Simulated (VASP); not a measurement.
Write the native input for VASP 6.6.1 that does the following.

```yaml
Task: single point
Functional: PBE
Potentials_or_basis: VASP PAW PBE potentials, release 64 (Yb, Pd)
Cutoff: 520 eV
k_mesh: 8 × 8 × 8
Occupations: gaussian, width 0.05 eV
Spin: no spin polarisation
Dipole_correction: no
Further_INCAR_settings: ALGO = Fast; EDIFF = 1e-06; NBANDS = 24
```

The structure of YbPd lies in POSCAR:

```
YbPd
1.0
    3.4470001228      0.0000000000      0.0000000000
    0.0000000000      3.4470001228      0.0000000000
    0.0000000000      0.0000000000      3.4470001228
Yb Pd
1 1
Direct
    0.0000000000      0.0000000000      0.0000000000
    0.5000000000      0.5000000000      0.5000000000
```

The cell comes from a database or a generator and needn't be the stable form of this composition.

These files were run (other wordings do the same):

INCAR

```
SYSTEM = YbPd
PREC = Accurate
ENCUT = 520
EDIFF = 1E-6
ISMEAR = 0
SIGMA = 0.05
LREAL = .False.
LASPH = .True.
NELM = 60
ALGO = Fast
ISIF = 2
LWAVE = .False.
LCHARG = .False.
GGA = PE
NBANDS = 24
```

KPOINTS

```
regular mesh
0
Gamma
  8 8 8
  0 0 0
```

Potentials or basis: VASP PAW PBE potentials, release 64 (Yb, Pd).

The run is started by

```sh
$ cat potpaw_PBE.64/Yb/POTCAR potpaw_PBE.64/Pd/POTCAR > POTCAR
$ mpirun -np 1 vasp_std > vasp.out
```

Results of the run:

| Property | Result |
| --- | --- |
| Pressure | 3.9 GPa |
| Band gap on the k mesh | none (metal or under the smearing width) |

Caveat: without U or exact exchange the f levels are misplaced, which can shift volumes.

It took 2.7 min on 1 thread of AMD EPYC 7R43 64-Core Processor (Zen 3) (shared host), peak memory 0.15 GiB.
